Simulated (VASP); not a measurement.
# LaCrAsO (P4/nmm) in VASP: single point with PBEsol

Aim: the single point of LaCrAsO with PBEsol.

Program: VASP 6.6.1. These are calculated values, not measurements. Logs are shortened: lines on timing, memory, paths and dates and some standing lists are left out, and cuts for length are marked.

### 1 The cell of the first run

It takes space group P4/nmm (No. 129, tetragonal). Conventional cell: a = 4.052 Å, b = 4.052 Å, c = 8.688 Å, α = 90.00°, β = 90.00°, γ = 90.00°. Within 3.1 Å of La (site symmetry 4mm) lie 4 O at 2.36 Å. Cr (site symmetry -4m2) has 4 As at 2.42 Å and 4 Cr at 2.87 Å within 3.2 Å. Within 3.1 Å of O (site symmetry -4m2) lie 4 La at 2.36 Å and 4 O at 2.87 Å. Within 3.2 Å of As (site symmetry 4mm) lie 4 Cr at 2.42 Å.

### 2 Single point, PBEsol, collinear spin, ferromagnetic start

INCAR

```
PREC = Accurate
ENCUT = 600
EDIFF = 1E-6
ISMEAR = 0
SIGMA = 0.1
LREAL = F
LASPH = T
NELM = 200
ALGO = Normal
ISIF = 2
LWAVE = F
LCHARG = T
ISPIN = 2
MAGMOM = 0 0 2.42 2.42 0 0 0 0
LORBIT = 11
LMAXMIX = 6
GGA = PS
LELF = T
LVHAR = T
NBANDS = 48
GGA_COMPAT = F
```

KPOINTS

```
Automatic mesh
0
Gamma
  6 6 2
```

POSCAR

```
LaCrAsO
1.0
    4.0522263651      0.0000000000      0.0000000000
    0.0000000000      4.0522263651      0.0000000000
    0.0000000000      0.0000000000      8.6877189930
La Cr O As
2 2 2 2
Direct
    0.5000000000      0.0000000000      0.1383193609
    0.0000000000      0.5000000000      0.8616806391
    0.0000000000      0.0000000000      0.5000000000
    0.5000000000      0.5000000000      0.5000000000
    0.0000000000      0.0000000000      0.0000000000
    0.5000000000      0.5000000000      0.0000000000
    0.5000000000      0.0000000000      0.6518700251
    0.0000000000      0.5000000000      0.3481299749
```

Potentials or basis: VASP PAW PBE potentials, release 64 (La, Cr_pv, O, As).

Run with:

```bash
$ cat potpaw_PBE.64/La/POTCAR potpaw_PBE.64/Cr_pv/POTCAR potpaw_PBE.64/O/POTCAR potpaw_PBE.64/As/POTCAR > POTCAR
$ mpirun -np 1 vasp_std > vasp.out
```

OUTCAR:

```text
PREC = Accurate
   ENCUT = 600
   EDIFF = 1E-6
   ISMEAR = 0
   LREAL = F
   LASPH = T
   NELM = 200
   ISIF = 2
   ISPIN = 2
   LORBIT = 11
   GGA = PS

 ion  position               nearest neighbor table
   1  0.500  0.000  0.138-   5 2.36   6 2.36   6 2.36   5 2.36
   2  0.000  0.500  0.862-   5 2.36   6 2.36   5 2.36   6 2.36
   3  0.000  0.000  0.500-   7 2.42   8 2.42   8 2.42   7 2.42   4 2.87   4 2.87   4 2.87   4 2.87

   4  0.500  0.500  0.500-   7 2.42   8 2.42   7 2.42   8 2.42   3 2.87   3 2.87   3 2.87   3 2.87

   5  0.000  0.000  0.000-   1 2.36   2 2.36   2 2.36   1 2.36
   6  0.500  0.500  0.000-   1 2.36   2 2.36   1 2.36   2 2.36
   7  0.500  0.000  0.652-   3 2.42   4 2.42   4 2.42   3 2.42
   8  0.000  0.500  0.348-   3 2.42   4 2.42   3 2.42   4 2.42

  LATTYP: Found a simple tetragonal cell.
 ALAT       =     4.0522263651
 C/A-ratio  =     2.1439372360

  Lattice vectors:

 A1 = (   4.0522263651,   0.0000000000,   0.0000000000)
 A2 = (   0.0000000000,   4.0522263651,   0.0000000000)
 A3 = (   0.0000000000,   0.0000000000,   8.6877189930)

Analysis of symmetry for initial positions (statically):
=====================================================================
 Subroutine PRICEL returns:
 Original cell was already a primitive cell.

 Routine SETGRP: Setting up the symmetry group for a
 simple tetragonal supercell.

 Subroutine GETGRP returns: Found 16 space group operations
 (whereof  8 operations were pure point group operations)
 out of a pool of 16 trial point group operations.

The static configuration has the point symmetry D_2d.
 The point group associated with its full space group is D_4h.

Analysis of symmetry for dynamics (positions and initial velocities):
=====================================================================
 Subroutine PRICEL returns:
 Original cell was already a primitive cell.

 Routine SETGRP: Setting up the symmetry group for a
 simple tetragonal supercell.

 Subroutine GETGRP returns: Found 16 space group operations
 (whereof  8 operations were pure point group operations)
 out of a pool of 16 trial point group operations.

The dynamic configuration has the point symmetry D_2d.
 The point group associated with its full space group is D_4h.

Analysis of structural, dynamic, and magnetic symmetry:
=====================================================================
 Subroutine PRICEL returns:
 Original cell was already a primitive cell.

 Routine SETGRP: Setting up the symmetry group for a
 simple tetragonal supercell.

 Subroutine GETGRP returns: Found 16 space group operations
 (whereof  8 operations were pure point group operations)
 out of a pool of 16 trial point group operations.

The overall configuration has the point symmetry D_2d.
 The point group associated with its full space group is D_4h.

 Subroutine INISYM returns: Found 16 space group operations
 (whereof  8 operations are pure point group operations),
 and found     1 'primitive' translations

----------------------------------------------------------------------------------------

                                     Primitive cell

  volume of cell :     142.6570

  direct lattice vectors                    reciprocal lattice vectors
     4.052226365  0.000000000  0.000000000     0.246777922  0.000000000  0.000000000
     0.000000000  4.052226365  0.000000000     0.000000000  0.246777922  0.000000000
     0.000000000  0.000000000  8.687718993     0.000000000  0.000000000  0.115105012

  length of vectors
     4.052226365  4.052226365  8.687718993     0.246777922  0.246777922  0.115105012

  position of ions in fractional coordinates (direct lattice)
     0.500000000  0.000000000  0.138319361
     0.000000000  0.500000000  0.861680639
     0.000000000  0.000000000  0.500000000
     0.500000000  0.500000000  0.500000000
     0.000000000  0.000000000  0.000000000
     0.500000000  0.500000000  0.000000000
     0.500000000  0.000000000  0.651870025
     0.000000000  0.500000000  0.348129975

  ion indices of the primitive-cell ions
   primitive index   ion index
                 1           1
                 2           2
                 3           3
                 4           4
                 5           5
                 6           6
                 7           7
                 8           8

----------------------------------------------------------------------------------------

 KPOINTS: Automatic mesh

Automatic generation of k-mesh.
 Grid dimensions read from file:
 generate k-points for:    6    6    2

 Generating k-lattice:

  Cartesian coordinates                     Fractional coordinates (reciprocal lattice)
     0.041129654  0.000000000  0.000000000     0.166666667  0.000000000  0.000000000
     0.000000000  0.041129654  0.000000000     0.000000000  0.166666667  0.000000000
     0.000000000  0.000000000  0.057552506     0.000000000  0.000000000  0.500000000

  Length of vectors
     0.041129654  0.041129654  0.057552506

  Shift w.r.t. Gamma in fractional coordinates (k-lattice)
     0.000000000  0.000000000  0.000000000

 Subroutine IBZKPT returns following result:
 ===========================================

 Found     20 irreducible k-points:

 Following reciprocal coordinates:
            Coordinates               Weight
  0.000000  0.000000  0.000000      1.000000
  0.166667  0.000000  0.000000      4.000000
  0.333333  0.000000  0.000000      4.000000
  0.500000  0.000000  0.000000      2.000000
  0.166667  0.166667  0.000000      4.000000
  0.333333  0.166667  0.000000      8.000000
[... 12 lines left out ...]
  0.500000  0.333333  0.500000      4.000000
  0.500000  0.500000  0.500000      1.000000
   k-points           NKPTS =     20   k-points in BZ     NKDIM =     20   number of bands    NBANDS=     48
   number of dos      NEDOS =    301   number of ions     NIONS =      8
   total plane-waves  NPLWV =  71680
   dimension x,y,z NGX =    32 NGY =   32 NGZ =   70
   dimension x,y,z NGXF=    64 NGYF=   64 NGZF=  140
   ions per type =               2   2   2   2
   NGX,Y,Z   is equivalent  to a cutoff of  13.13, 13.13, 13.40 a.u.
   NGXF,Y,Z  is equivalent  to a cutoff of  26.26, 26.26, 26.79 a.u.
 SYSTEM =  unknown system
   PREC   = accura    normal or accurate (medium, high low for compatibility)
   ISTART =      0    job   : 0-new  1-cont  2-samecut
   ICHARG =      2    charge: 1-file 2-atom 10-const
   ISPIN  =      2    spin polarized calculation?
   LNONCOLLINEAR =      F non collinear calculations
   LSORBIT =      F    spin-orbit coupling
   LASPH  =      T    aspherical Exc in radial PAW
   ENCUT  =  600.0 eV  44.10 Ry    6.64 a.u.   8.09  8.09 17.35*2*pi/ulx,y,z
   NELM   =    200;   NELMIN=  2; NELMDL= -5     # of ELM steps
   EDIFF  = 0.1E-05   stopping-criterion for ELM
   LREAL  =      F    real-space projection
   EDIFFG = 0.1E-04   stopping-criterion for IOM
   NSW    =      0    number of steps for IOM
   IBRION =     -1    ionic relax: 0-MD 1-quasi-New 2-CG
   NFREE  =      0    steps in history (QN), initial steepest desc. (CG)
   ISIF   =      2    stress and relaxation
   ISYM   =      2    0-nonsym 1-usesym 2-fastsym
   POTIM  = 0.5000    time-step for ionic-motion
   TEBEG  =    0.0;   TEEND  =   0.0 temperature during run
   PSTRESS=    0.0 pullay stress
   NELECT =      68.0000    total number of electrons
   NUPDOWN=      -1.0000    fix difference up-down
   EMIN   =  10.00;   EMAX   =-10.00  energy-range for DOS
   EFERMI =   0.00;   METHOD = LEGACY
   ISMEAR =     0;   SIGMA  =   0.10  broadening in eV -4-tet -1-fermi 0-gaus
   EFERMI_NEDOS =   21; number of points for ismear=-14 and -15
   IALGO  =     38    algorithm
   IMIX   =      4    mixing-type and parameters
     AMIX     =   0.40;   BMIX     =  1.00
     AMIX_MAG =   1.60;   BMIX_MAG =  1.00
  volume/ion in A,a.u.               =      17.83       120.34
  Fermi-wavevector in a.u.,A,eV,Ry     =   1.278832  2.416642 22.251113  1.635411
  Thomas-Fermi vector in A             =   2.411352
   LORBIT       =     11    0 simple, 1 ext, 2 COOP (PROOUT), +10 PAW based schemes
   GGA     = PS    functional components
   LHFCALC =     F    Hartree Fock is set to
   AEXX    =    0.0000 exact exchange contribution
   IVDW    =     0    specifies the selected vdW correction
   LEPSILON=     F    determine dielectric tensor
   LRPA    =     F    only Hartree local field effects (RPA)
 spin polarized calculation
 Gauss-broadening in eV      SIGMA  =   0.10
  energy-cutoff  :      600.00
  volume of cell :      142.66
 maximum number of plane-waves:      4808
   NGX = 17   NGY = 17   NGZ = 35

 number of electron      67.9999993 magnetization       4.5163950

 Free energy of the ion-electron system (eV)
  ---------------------------------------------------
  ext. energy  EPLUGINS =         0.00000000
  ---------------------------------------------------
  free energy    TOTEN  =       -66.07912141 eV

  energy without entropy =      -66.06470205  energy(sigma->0) =      -66.07191173

 E-fermi :   7.8375     XC(G=0): -10.9479

 val. band max:        7.8128842208   @ k =   0.3333   0.1667   0.5000
 cond. band min:       7.8492639703   @ k =   0.0000   0.0000   0.0000
 fundamental gap:      0.0363797495
 Fermi energy:         7.8375041170

 spin component 1

 k-point     1 :       0.0000    0.0000    0.0000
  band No.  band energies     occupation
      1     -35.8235      1.00000
      2     -35.7872      1.00000
      3     -35.7348      1.00000
      4     -35.7348      1.00000
      5     -35.5947      1.00000
      6     -35.5947      1.00000
[... 38 lines left out ...]
     45      10.6798      0.00000
     46      10.6804      0.00000
[... 889 lines left out ...]
      5     -35.5800      1.00000
      6     -35.5800      1.00000
[... 38 lines left out ...]
     45      10.6960      0.00000
     46      10.6960      0.00000
 Fermi energy:         7.8375041170

 spin component 2

 k-point     1 :       0.0000    0.0000    0.0000
  band No.  band energies     occupation
      1     -33.6943      1.00000
      2     -33.6943      1.00000
      3     -33.5415      1.00000
      4     -33.5415      1.00000
      5     -33.4658      1.00000
      6     -33.4242      1.00000
[... 38 lines left out ...]
     45      10.7522      0.00000
     46      10.7548      0.00000
[... 889 lines left out ...]
      5     -33.4441      1.00000
      6     -33.4441      1.00000
[... 38 lines left out ...]
     45      10.7458      0.00000
     46      10.7459      0.00000
 [bands above 46 left out]

------------------------ aborting loop because EDIFF is reached ----------------------------------------

  FORCE on cell =-STRESS in cart. coord.  units (eV):
  Direction    XX          YY          ZZ          XY          YZ          ZX
  --------------------------------------------------------------------------------------
  -------------------------------------------------------------------------------------
  Total        0.0259731      0.0259731     -0.1129608      0.0000000      0.0000000      0.0000000
  in kB        0.2917029      0.2917029     -1.2686602      0.0000000      0.0000000      0.0000000
  external PRESSURE =      -0.2284181 kB  Pullay stress =       0.0000000 kB

 VOLUME and BASIS-vectors are now :
 -----------------------------------------------------------------------------
  energy-cutoff  :      600.00
  volume of cell :      142.66
      direct lattice vectors                 reciprocal lattice vectors
     4.052226365  0.000000000  0.000000000     0.246777922  0.000000000  0.000000000
     0.000000000  4.052226365  0.000000000     0.000000000  0.246777922  0.000000000
     0.000000000  0.000000000  8.687718993     0.000000000  0.000000000  0.115105012

 POSITION                                       TOTAL-FORCE (eV/Angst)
 -----------------------------------------------------------------------------------
      2.02611      0.00000      1.20168        -0.000000     -0.000000      0.028228
      0.00000      2.02611      7.48604        -0.000000      0.000000     -0.028228
      0.00000      0.00000      4.34386        -0.000000     -0.000000      0.000000
      2.02611      2.02611      4.34386        -0.000000     -0.000000      0.000000
      0.00000      0.00000      0.00000        -0.000000     -0.000000      0.000000
      2.02611      2.02611      0.00000        -0.000000      0.000000      0.000000
      2.02611      0.00000      5.66326         0.000000     -0.000000      0.053296
      0.00000      2.02611      3.02446        -0.000000      0.000000     -0.053296
 -----------------------------------------------------------------------------------
    total drift:                                0.000000      0.000000      0.000000

  FREE ENERGIE OF THE ION-ELECTRON SYSTEM (eV)
  ---------------------------------------------------
  free  energy   TOTEN  =       -66.0791214091 eV

  energy  without entropy=      -66.0647020541  energy(sigma->0) =      -66.07191173

 total charge

# of ion       s       p       d       f       tot
--------------------------------------------------
    1        2.037   5.664   0.690   0.239   8.631
    2        2.037   5.664   0.690   0.239   8.631
    3        0.298   6.279   4.252   0.000  10.829
    4        0.298   6.279   4.252   0.000  10.829
    5        1.563   3.454   0.000   0.000   5.017
    6        1.563   3.454   0.000   0.000   5.017
    7        1.207   1.633   0.058   0.000   2.898
    8        1.207   1.633   0.058   0.000   2.898
--------------------------------------------------
tot         10.211  34.060  10.000   0.478  54.749

 magnetization (x)

# of ion       s       p       d       f       tot
--------------------------------------------------
    1       -0.001  -0.002  -0.002   0.006   0.001
    2       -0.001  -0.002  -0.002   0.006   0.001
    3        0.018   0.021   2.142   0.000   2.182
    4        0.018   0.021   2.142   0.000   2.182
    5        0.000   0.003   0.000   0.000   0.003
    6        0.000   0.003   0.000   0.000   0.003
    7       -0.004  -0.085   0.017   0.000  -0.073
    8       -0.004  -0.085   0.017   0.000  -0.073
--------------------------------------------------
tot          0.026  -0.126   4.315   0.012   4.227
```

Run time: 10 min. Hardware: 1 thread of Intel Xeon 8259CL, shared host; peak memory 0.51 GiB.

Results:

```yaml
Free_energy: -66.0791 eV
Pressure: 0.0 GPa
Largest_force: 0.053 eV/Å
Net_moment: 4.52 μB per cell
Site_moments: La +0.00; Cr +2.18; O +0.00; As -0.07 μB
Valence_electrons_inside_the_program's_atomic_spheres: La 8.63; Cr 10.83; O 5.02; As 2.90
```

Forces in eV/Å, atoms in the order of the input:
```
La   0.000  0.000  0.028
La   0.000  0.000 -0.028
Cr   0.000  0.000  0.000
Cr   0.000  0.000  0.000
O    0.000  0.000  0.000
O    0.000  0.000  0.000
As   0.000  0.000  0.053
As   0.000  0.000 -0.053
```

Levels at points of the mesh, in eV from the Fermi level:
Spin up:
```csv
k point,band 32,band 33,band 34,band 35,band 36,band 37,band 38,band 39,band 40,band 41
"(0.00, 0.00, 0.00)",-1.17,-0.66,-0.07,0.01,0.01,0.76,1.07,1.99,2.04,2.50
"(0.50, 0.00, 0.00)",-1.25,-1.20,-1.20,-0.87,-0.87,0.90,0.90,1.32,1.32,2.37
"(0.50, 0.50, 0.00)",-1.83,-1.82,-1.82,-0.76,-0.76,-0.37,-0.37,1.07,1.07,2.58
"(0.00, 0.00, 0.50)",-1.05,-0.49,-0.07,0.01,0.01,0.31,1.07,1.43,2.25,2.25
"(0.50, 0.00, 0.50)",-1.25,-1.19,-1.19,-0.92,-0.92,1.09,1.09,1.41,1.41,2.47
"(0.50, 0.50, 0.50)",-1.97,-1.83,-1.83,-0.76,-0.76,-0.37,-0.37,1.07,1.07,2.61
```
Spin down:
| k point | band 27 | band 28 | band 29 | band 30 | band 31 | band 32 | band 33 | band 34 | band 35 | band 36 |
| --- | --- | --- | --- | --- | --- | --- | --- | --- | --- | --- |
| (0.00, 0.00, 0.00) | -2.58 | -2.58 | -2.24 | -2.24 | -1.13 | 0.32 | 0.88 | 0.98 | 1.69 | 1.69 |
| (0.50, 0.00, 0.00) | -2.63 | -2.63 | -2.58 | -2.58 | 0.14 | 0.14 | 0.48 | 0.48 | 0.90 | 0.90 |
| (0.50, 0.50, 0.00) | -2.93 | -2.93 | -2.35 | -2.35 | -0.68 | -0.68 | -0.31 | -0.31 | 1.01 | 1.01 |
| (0.00, 0.00, 0.50) | -2.75 | -2.75 | -2.10 | -2.10 | -1.13 | 0.63 | 0.66 | 0.86 | 1.50 | 1.67 |
| (0.50, 0.00, 0.50) | -2.58 | -2.58 | -2.55 | -2.55 | 0.11 | 0.11 | 0.50 | 0.50 | 0.85 | 0.85 |
| (0.50, 0.50, 0.50) | -2.96 | -2.96 | -2.15 | -2.15 | -0.77 | -0.77 | -0.30 | -0.30 | 0.99 | 0.99 |

Caveat: the k points lie up to 0.36 Å⁻¹ apart; the PAW data sets were made with another functional, which shifts forces and pressure a little; spin-orbit coupling is left out, which moves the levels of the heavy elements; the run started ferromagnetic, and an antiferromagnetic order may lie lower in energy. With open d or f shells a metallic result of PBEsol can be an artefact of self-interaction; +U or a hybrid may open a gap.
